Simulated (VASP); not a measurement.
# Li2Pd (P4_2/mnm) in VASP: a series of runs

Li2Pd is run at these levels: PBEsol; tasks: single point, relaxation of cell and atoms.

Everything below comes from runs of VASP 6.6.1. Logs are shortened: lines on timing, memory, paths and dates and some standing lists are left out, and cuts for length are marked.

### 1 The cell of the first run

The structure is tetragonal, space group P4_2/mnm (No. 136). The conventional cell has a = 6.422 Å, b = 6.422 Å, c = 2.713 Å, α = 90.00°, β = 90.00°, γ = 90.00°. Within 3.2 Å of Pd (site symmetry mmm) lie 6 Li at 2.41 to 2.53 Å and 2 Pd at 2.71 Å. Within 3.2 Å of Li (site symmetry m2m) lie 3 Pd at 2.41 to 2.53 Å and 2 Li at 2.71 Å.

### 2 Single point, PBEsol

File INCAR:

```
PREC = Accurate
ENCUT = 520
EDIFF = 1E-6
ISMEAR = -1
SIGMA = 0.1
LREAL = F
LASPH = T
NELM = 60
ALGO = Normal
ISIF = 2
LWAVE = F
LCHARG = F
GGA = PS
NBANDS = 25
```

File KPOINTS:

```
regular mesh
0
Gamma
  4 4 6
```

File POSCAR:

```
Li2Pd
1.0
    6.4221863698      0.0000000000      0.0000000000
    0.0000000000      6.4221863698      0.0000000000
    0.0000000000      0.0000000000      2.7129179870
Pd Li
2 4
Direct
    0.0000000000      0.0000000000      0.0000000000
    0.5000000000      0.5000000000      0.5000000000
    0.2649089635      0.2649089635      0.0000000000
    0.2350910365      0.7649089635      0.5000000000
    0.7350910365      0.7350910365      0.0000000000
    0.7649089635      0.2350910365      0.5000000000
```

Potentials or basis: VASP PAW PBE potentials, release 64 (Pd, Li_sv).

Command:

```console
cat potpaw_PBE.64/Pd/POTCAR potpaw_PBE.64/Li_sv/POTCAR > POTCAR
mpirun -np 1 vasp_std > vasp.out
```

OUTCAR:

```text
PREC = Accurate
   ENCUT = 520
   EDIFF = 1E-6
   ISMEAR = -1
   LREAL = F
   LASPH = T
   NELM = 60
   ISIF = 2
   GGA = PS

 ion  position               nearest neighbor table
   1  0.000  0.000  0.000-   3 2.41   5 2.41   4 2.53   6 2.53   4 2.53   6 2.53
   2  0.500  0.500  0.500-   4 2.41   6 2.41   5 2.53   3 2.53   3 2.53   5 2.53
   3  0.265  0.265  0.000-   1 2.41   2 2.53   2 2.53
   4  0.235  0.765  0.500-   2 2.41   1 2.53   1 2.53
   5  0.735  0.735  0.000-   1 2.41   2 2.53   2 2.53
   6  0.765  0.235  0.500-   2 2.41   1 2.53   1 2.53

  LATTYP: Found a simple tetragonal cell.
 ALAT       =     6.4221863698
 C/A-ratio  =     0.4224290344

  Lattice vectors:

 A1 = (   6.4221863698,   0.0000000000,   0.0000000000)
 A2 = (   0.0000000000,   6.4221863698,   0.0000000000)
 A3 = (   0.0000000000,   0.0000000000,   2.7129179870)

Analysis of symmetry for initial positions (statically):
=====================================================================
 Subroutine PRICEL returns:
 Original cell was already a primitive cell.

 Routine SETGRP: Setting up the symmetry group for a
 simple tetragonal supercell.

 Subroutine GETGRP returns: Found 16 space group operations
 (whereof  8 operations were pure point group operations)
 out of a pool of 16 trial point group operations.

The static configuration has the point symmetry D_2h.
 The point group associated with its full space group is D_4h.

Analysis of symmetry for dynamics (positions and initial velocities):
=====================================================================
 Subroutine PRICEL returns:
 Original cell was already a primitive cell.

 Routine SETGRP: Setting up the symmetry group for a
 simple tetragonal supercell.

 Subroutine GETGRP returns: Found 16 space group operations
 (whereof  8 operations were pure point group operations)
 out of a pool of 16 trial point group operations.

The dynamic configuration has the point symmetry D_2h.
 The point group associated with its full space group is D_4h.

 Subroutine INISYM returns: Found 16 space group operations
 (whereof  8 operations are pure point group operations),
 and found     1 'primitive' translations

----------------------------------------------------------------------------------------

                                     Primitive cell

  volume of cell :     111.8929

  direct lattice vectors                    reciprocal lattice vectors
     6.422186370  0.000000000  0.000000000     0.155710212  0.000000000  0.000000000
     0.000000000  6.422186370  0.000000000     0.000000000  0.155710212  0.000000000
     0.000000000  0.000000000  2.712917987     0.000000000  0.000000000  0.368606793

  length of vectors
     6.422186370  6.422186370  2.712917987     0.155710212  0.155710212  0.368606793

  position of ions in fractional coordinates (direct lattice)
     0.000000000  0.000000000  0.000000000
     0.500000000  0.500000000  0.500000000
     0.264908963  0.264908963  0.000000000
     0.235091037  0.764908963  0.500000000
     0.735091037  0.735091037  0.000000000
     0.764908963  0.235091037  0.500000000

  ion indices of the primitive-cell ions
   primitive index   ion index
                 1           1
                 2           2
                 3           3
                 4           4
                 5           5
                 6           6

----------------------------------------------------------------------------------------

 KPOINTS: regular mesh

Automatic generation of k-mesh.
 Grid dimensions read from file:
 generate k-points for:    4    4    6

 Generating k-lattice:

  Cartesian coordinates                     Fractional coordinates (reciprocal lattice)
     0.038927553  0.000000000  0.000000000     0.250000000  0.000000000  0.000000000
     0.000000000  0.038927553  0.000000000     0.000000000  0.250000000  0.000000000
     0.000000000  0.000000000  0.061434466     0.000000000  0.000000000  0.166666667

  Length of vectors
     0.038927553  0.038927553  0.061434466

  Shift w.r.t. Gamma in fractional coordinates (k-lattice)
     0.000000000  0.000000000  0.000000000

 Subroutine IBZKPT returns following result:
 ===========================================

 Found     24 irreducible k-points:

 Following reciprocal coordinates:
            Coordinates               Weight
  0.000000  0.000000  0.000000      1.000000
  0.250000  0.000000  0.000000      4.000000
  0.500000  0.000000  0.000000      2.000000
  0.250000  0.250000  0.000000      4.000000
  0.500000  0.250000  0.000000      4.000000
  0.500000  0.500000  0.000000      1.000000
[... 16 lines left out ...]
  0.500000  0.250000  0.500000      4.000000
  0.500000  0.500000  0.500000      1.000000
   k-points           NKPTS =     24   k-points in BZ     NKDIM =     24   number of bands    NBANDS=     25
   number of dos      NEDOS =    301   number of ions     NIONS =      6
   total plane-waves  NPLWV =  46080
[... 28 lines left out ...]
   EMIN   =  10.00;   EMAX   =-10.00  energy-range for DOS
   EFERMI =   0.00;   METHOD = LEGACY
   ISMEAR =    -1;   SIGMA  =   0.10  broadening in eV -4-tet -1-fermi 0-gaus
   EFERMI_NEDOS =   21; number of points for ismear=-14 and -15
   IALGO  =     38    algorithm
   IMIX   =      4    mixing-type and parameters
     AMIX     =   0.40;   BMIX     =  1.00
     AMIX_MAG =   1.60;   BMIX_MAG =  1.00
  volume/ion in A,a.u.               =      18.65       125.85
  Fermi-wavevector in a.u.,A,eV,Ry     =   1.078592  2.038244 15.828493  1.163361
  Thomas-Fermi vector in A             =   2.214535
   LORBIT       =      0    0 simple, 1 ext, 2 COOP (PROOUT), +10 PAW based schemes
   GGA     = PS    functional components
   LHFCALC =     F    Hartree Fock is set to
   AEXX    =    0.0000 exact exchange contribution
   IVDW    =     0    specifies the selected vdW correction
   LEPSILON=     F    determine dielectric tensor
   LRPA    =     F    only Hartree local field effects (RPA)
 non-spin polarized calculation
  energy-cutoff  :      520.00
  volume of cell :      111.89
 maximum number of plane-waves:      3044
 NGX is ok and might be reduce to    48
   NGX = 23   NGY = 23   NGZ = 11

 number of electron      32.0000031 magnetization

 Free energy of the ion-electron system (eV)
  ---------------------------------------------------
  ext. energy  EPLUGINS =         0.00000000
  ---------------------------------------------------
  free energy    TOTEN  =       -20.52425906 eV

  energy without entropy =      -20.47332068  energy(sigma->0) =      -20.49878987

 E-fermi :   2.4568     XC(G=0):  -8.5183

 val. band max:        2.4157130920   @ k =   0.2500   0.0000   0.0000
 cond. band min:       2.5282548360   @ k =   0.5000   0.2500   0.1667
 fundamental gap:      0.1125417440
 Fermi energy:         2.4568095697

 k-point     1 :       0.0000    0.0000    0.0000
  band No.  band energies     occupation
      1     -42.8136      2.00000
      2     -42.8096      2.00000
      3     -42.8096      2.00000
      4     -42.8081      2.00000
      5      -1.9060      2.00000
      6      -1.4738      2.00000
[... 17 lines left out ...]
     24      10.2827      0.00000
     25      10.2827      0.00000

 k-point     2 :       0.2500    0.0000    0.0000
  band No.  band energies     occupation
      1     -42.8130      2.00000
      2     -42.8102      2.00000
      3     -42.8094      2.00000
      4     -42.8083      2.00000
      5      -1.8082      2.00000
      6      -1.5011      2.00000
[... 17 lines left out ...]
     24       9.7159      0.00000
     25      10.6305      0.00000

 k-point     3 :       0.5000    0.0000    0.0000
  band No.  band energies     occupation
      1     -42.8116      2.00000
      2     -42.8116      2.00000
      3     -42.8089      2.00000
      4     -42.8089      2.00000
      5      -1.6164      2.00000
      6      -1.6164      2.00000
[... 552 lines left out ...]
 k-point    23 :       0.5000    0.2500    0.5000
  band No.  band energies     occupation
      1     -42.7871      2.00000
      2     -42.7871      2.00000
      3     -42.7865      2.00000
      4     -42.7865      2.00000
      5      -0.6952      2.00000
      6      -0.6952      2.00000
[... 17 lines left out ...]
     24       9.6879      0.00000
     25      10.2265      0.00000

 k-point    24 :       0.5000    0.5000    0.5000
  band No.  band energies     occupation
      1     -42.7868      2.00000
      2     -42.7868      2.00000
      3     -42.7867      2.00000
      4     -42.7867      2.00000
      5      -0.6947      2.00000
      6      -0.6947      2.00000
[... 17 lines left out ...]
     24      10.6621      0.00000
     25      10.6628      0.00000

------------------------ aborting loop because EDIFF is reached ----------------------------------------

  FORCE on cell =-STRESS in cart. coord.  units (eV):
  Direction    XX          YY          ZZ          XY          YZ          ZX
  --------------------------------------------------------------------------------------
  -------------------------------------------------------------------------------------
  Total        0.0371691      0.0371691     -0.0590059     -0.0000000      0.0000000      0.0000000
  in kB        0.5322182      0.5322182     -0.8448961     -0.0000000      0.0000000      0.0000000
  external PRESSURE =       0.0731801 kB  Pullay stress =       0.0000000 kB

 VOLUME and BASIS-vectors are now :
 -----------------------------------------------------------------------------
  energy-cutoff  :      520.00
  volume of cell :      111.89
      direct lattice vectors                 reciprocal lattice vectors
     6.422186370  0.000000000  0.000000000     0.155710212  0.000000000  0.000000000
     0.000000000  6.422186370  0.000000000     0.000000000  0.155710212  0.000000000
     0.000000000  0.000000000  2.712917987     0.000000000  0.000000000  0.368606793

 POSITION                                       TOTAL-FORCE (eV/Angst)
 -----------------------------------------------------------------------------------
      0.00000      0.00000      0.00000         0.000000      0.000000      0.000000
      3.21109      3.21109      1.35646         0.000000      0.000000      0.000000
      1.70129      1.70129      0.00000         0.000204      0.000204      0.000000
      1.50980      4.91239      1.35646        -0.000204      0.000204      0.000000
      4.72089      4.72089      0.00000        -0.000204     -0.000204     -0.000000
      4.91239      1.50980      1.35646         0.000204     -0.000204      0.000000
 -----------------------------------------------------------------------------------
    total drift:                                0.000000     -0.000000     -0.000000

  FREE ENERGIE OF THE ION-ELECTRON SYSTEM (eV)
  ---------------------------------------------------
  free  energy   TOTEN  =       -20.5242590600 eV

  energy  without entropy=      -20.4733206811  energy(sigma->0) =      -20.49878987
```

Wall time 32 s (1 thread of Intel Xeon Platinum 8488C (Sapphire Rapids), shared host); peak memory 0.22 GiB.

Results:

```
Free energy            : -20.5243 eV
Band gap on the k mesh : zero (bands 16 and 17 overlap by 2.39 eV)
```

Levels at points of the mesh, in eV from the Fermi level:
```tsv
k point	band 14	band 15	band 16	band 17	band 18	band 19
(0.00, 0.00, 0.00)	-0.95	-0.82	-0.82	0.21	0.21	1.37
(0.50, 0.00, 0.00)	-0.94	-0.83	-0.83	0.09	0.09	0.78
(0.50, 0.50, 0.00)	-1.54	-0.95	-0.95	-0.82	-0.82	2.52
(0.00, 0.00, 0.50)	-1.60	1.31	1.31	2.86	2.86	3.85
(0.50, 0.00, 0.50)	-1.50	0.90	0.90	3.03	3.03	3.96
(0.50, 0.50, 0.50)	-1.54	1.57	1.57	2.13	2.13	3.97
```

Caveat: the k points lie up to 0.39 Å⁻¹ apart, too coarse for converged energies and pressures of a metal; the cutoff is under 1.25 times the usual one of these potentials, so pressure, stress and relaxed cells hold a basis-set (Pulay) error; the PAW data sets were made with another functional, which shifts forces and pressure a little.

### 3 Relaxation of cell and atoms, PBEsol

File INCAR:

```
PREC = Accurate ; ENCUT = 600
EDIFF = 1E-6 ; ISMEAR = -1
SIGMA = 0.1 ; LREAL = False
LASPH = True ; NELM = 80
ALGO = Normal ; ISIF = 3
LWAVE = False ; LCHARG = False
GGA = PS ; IBRION = 2
NSW = 80 ; EDIFFG = -0.03
```

File KPOINTS:

```
regular mesh
0
Gamma
  3 3 8
```

POSCAR is that of step 2.

Potentials or basis: VASP PAW PBE potentials, release 64 (Pd, Li_sv).

Command:

```console
cat potpaw_PBE.64/Pd/POTCAR potpaw_PBE.64/Li_sv/POTCAR > POTCAR
mpirun -np 1 vasp_std > vasp.out
```

Run time: 31 s. Hardware: 1 thread of Intel Xeon Platinum 8488C (Sapphire Rapids), shared host; peak memory 0.25 GiB.

Results (log left out):

```
Free energy                  : -20.4378 eV
Pressure after relaxing      : 0.0 GPa
Largest force after relaxing : 0.023 eV/Å
Band gap on the k mesh       : zero (bands 16 and 17 overlap by 2.32 eV)
```

Forces in eV/Å, atoms in the order of the input:
```
Pd   0.000  0.000  0.000
Pd   0.000  0.000  0.000
Li  -0.017 -0.017  0.000
Li   0.017 -0.017  0.000
Li   0.017  0.017  0.000
Li  -0.017  0.017  0.000
```

Stress tensor (GPa, compression positive):
```
-0.04  0.00  0.00
 0.00 -0.04  0.00
 0.00  0.00  0.07
```

Final structure:
```
Pd Li
1.0
     6.42219    0.00000    0.00000
     0.00000    6.42219    0.00000
     0.00000    0.00000    2.71292
Pd Li
2 4
Direct
  0.00000 0.00000 0.00000
  0.50000 0.50000 0.50000
  0.26491 0.26491 0.00000
  0.23509 0.76491 0.50000
  0.73509 0.73509 0.00000
  0.76491 0.23509 0.50000
```

Levels at points of the mesh, in eV from the Fermi level:
| k point | band 13 | band 14 | band 15 | band 16 | band 17 | band 18 | band 19 | band 20 |
| --- | --- | --- | --- | --- | --- | --- | --- | --- |
| (0.00, 0.00, 0.00) | -1.02 | -1.02 | -0.89 | -0.89 | 0.16 | 0.16 | 1.32 | 1.32 |
| (0.00, 0.00, 0.50) | -1.66 | -1.66 | 1.25 | 1.25 | 2.82 | 2.82 | 3.78 | 3.78 |

Caveat: the cutoff is under 1.25 times the usual one of these potentials, so pressure, stress and relaxed cells hold a basis-set (Pulay) error; the relaxation stopped at its first step, so nothing moved; the PAW data sets were made with another functional, which shifts forces and pressure a little.

### 4 Relaxation of cell and atoms, PBEsol

This run uses another cell than the first one, of 15.95 Å³/atom.

File INCAR:

```
PREC = Accurate
ENCUT = 600
EDIFF = 1E-6
ISMEAR = -1
SIGMA = 0.1
LREAL = False
LASPH = True
NELM = 100
ALGO = Normal
ISIF = 3
LWAVE = False
LCHARG = False
GGA = PS
IBRION = 2
NSW = 80
EDIFFG = -0.03
```

File KPOINTS:

```
regular mesh
0
Gamma
  4 4 6
```

File POSCAR:

```
Li2Pd
1.0
    5.2800000000      0.0000000000      0.0000000000
    0.0000000000      5.2800000000      0.0000000000
    0.0000000000      0.0000000000      3.4320000000
Pd Li
2 4
Direct
    0.0000000000      0.0000000000      0.0000000000
    0.5000000000      0.5000000000      0.5000000000
    0.3050000000      0.3050000000      0.0000000000
    0.1950000000      0.8050000000      0.5000000000
    0.6950000000      0.6950000000      0.0000000000
    0.8050000000      0.1950000000      0.5000000000
```

Command:

```console
cat potpaw_PBE.64/Pd/POTCAR potpaw_PBE.64/Li_sv/POTCAR > POTCAR
mpirun -np 1 vasp_std > vasp.out
```

Run time: 11 min. Hardware: 1 thread of Intel Xeon Platinum 8488C (Sapphire Rapids), shared host; peak memory 0.25 GiB.

The run converged. Its results:

```yaml
Free_energy: -20.4500 eV
Relaxed_volume: 18.31 Å³/atom
Relaxed_cell: a = 6.355 Å, b = 6.355 Å, c = 2.720 Å, α = 90.00°, β = 90.00°, γ = 90.00°
Space_group_after_relaxing_to_0.1_Å: P4_2/mnm (No. 136)
Energy_gained_by_relaxing: 335.5 meV/atom
Ionic_steps: 24
Pressure_after_relaxing: 0.0 GPa
Largest_force_after_relaxing: 0.010 eV/Å
Band_gap_on_the_k_mesh: zero (bands 16 and 17 overlap by 2.41 eV)
```

Forces on the atoms (eV/Å):
```
Pd   0.000  0.000  0.000
Pd   0.000  0.000  0.000
Li  -0.007 -0.007  0.000
Li   0.007 -0.007  0.000
Li   0.007  0.007  0.000
Li  -0.007  0.007  0.000
```

Step by step:
```csv
step,energy change (eV),largest force (eV/Å),pressure (GPa),volume (Å³)
1,0.0000,0.5925,9.38,95.68
2,-0.5426,0.2015,3.07,109.20
3,-0.6427,0.0480,0.63,117.60
4,-0.6481,0.0142,0.12,119.91
5,-0.6482,0.0070,-0.01,120.44
6,-0.6647,0.0591,-0.10,120.82
7,-0.7231,0.2142,-0.46,121.87
8,-0.9031,0.4841,-1.21,123.47
9,-1.3336,0.8124,-2.19,124.53
10,-1.3373,0.9175,-2.04,123.98
11,-1.3562,0.8456,-2.20,124.43
12,-1.3623,0.8466,-2.22,124.43
13,-1.3768,0.8503,-2.26,124.41
14,-1.3862,0.8563,-2.30,124.31
15,-1.4041,0.8528,-2.27,123.89
16,-1.4564,0.8417,-2.06,122.64
17,-1.5538,0.8149,-1.63,120.17
18,-1.7149,0.7390,-0.57,115.33
19,-1.8558,0.5211,2.60,106.02
20,-1.9612,0.2878,1.58,107.02
21,-2.0088,0.0548,0.47,108.53
22,-2.0100,0.0085,0.60,108.33
23,-2.0126,0.0020,0.25,109.19
24,-2.0131,0.0096,-0.01,109.84
```

Final structure:
```
Pd Li
1.0
     6.35508    0.00000    0.00000
     0.00000    6.35508    0.00000
     0.00000    0.00000    2.71975
Pd Li
2 4
Direct
  0.00000 0.00000 0.00000
  0.50000 0.50000 0.50000
  0.26540 0.26540 0.00000
  0.23460 0.76540 0.50000
  0.73460 0.73460 0.00000
  0.76540 0.23460 0.50000
```

Levels at points of the mesh, in eV from the Fermi level:
```tsv
k point	band 14	band 15	band 16	band 17	band 18	band 19
(0.00, 0.00, 0.00)	-1.01	-0.88	-0.88	0.26	0.26	1.42
(0.50, 0.00, 0.00)	-1.01	-0.88	-0.88	0.11	0.11	0.83
(0.50, 0.50, 0.00)	-1.56	-1.01	-1.01	-0.88	-0.88	2.60
(0.00, 0.00, 0.50)	-1.66	1.27	1.27	2.87	2.87	3.81
(0.50, 0.00, 0.50)	-1.55	0.84	0.84	2.99	2.99	3.95
(0.50, 0.50, 0.50)	-1.60	1.53	1.53	2.10	2.10	3.95
```

Caveat: the cutoff is under 1.25 times the usual one of these potentials, so pressure, stress and relaxed cells hold a basis-set (Pulay) error; a cell axis changed by over 15 % at a fixed basis, so the end point is rough; the PAW data sets were made with another functional, which shifts forces and pressure a little.

### 5 The runs side by side

| task | cell | k mesh | cutoff (eV) | gap on the mesh (eV) | pressure (GPa) | largest force (eV/Å) |
| --- | --- | --- | --- | --- | --- | --- |
| single point | a = 6.422, b = 6.422, c = 2.713 Å, 6 atoms, atomic positions A | 4 × 4 × 6 | 520 | none | - | - |
| relaxation of cell and atoms | relaxed from a = 6.422, b = 6.422, c = 2.713 Å, 6 atoms, atomic positions A | 3 × 3 × 8 | 600 | none | 0.0 | 0.02 |
| relaxation of cell and atoms | relaxed from a = 5.280, b = 5.280, c = 3.432 Å, 6 atoms, atomic positions B | 4 × 4 × 6 | 600 | none | 0.0 | 0.01 |

Alike in all rows: level PBEsol; potentials or basis VASP PAW PBE potentials, release 64 (Pd, Li_sv); no spin polarisation; smearing fermi-dirac 0.1 eV.

Caveats: some runs use coarse meshes; the cutoff is under 1.25 times the usual one of these potentials, so pressure, stress and relaxed cells hold a basis-set (Pulay) error; the PAW data sets were made with another functional, which shifts forces and pressure a little; the relaxation stopped at its first step, so nothing moved (at least some runs); a cell axis changed by over 15 % at a fixed basis, so the end point is rough (at least some runs).

Absolute energies hang on the potentials; compare differences alone.

The gap in the log of VASP goes by the Fermi energy; the results here count the filled bands.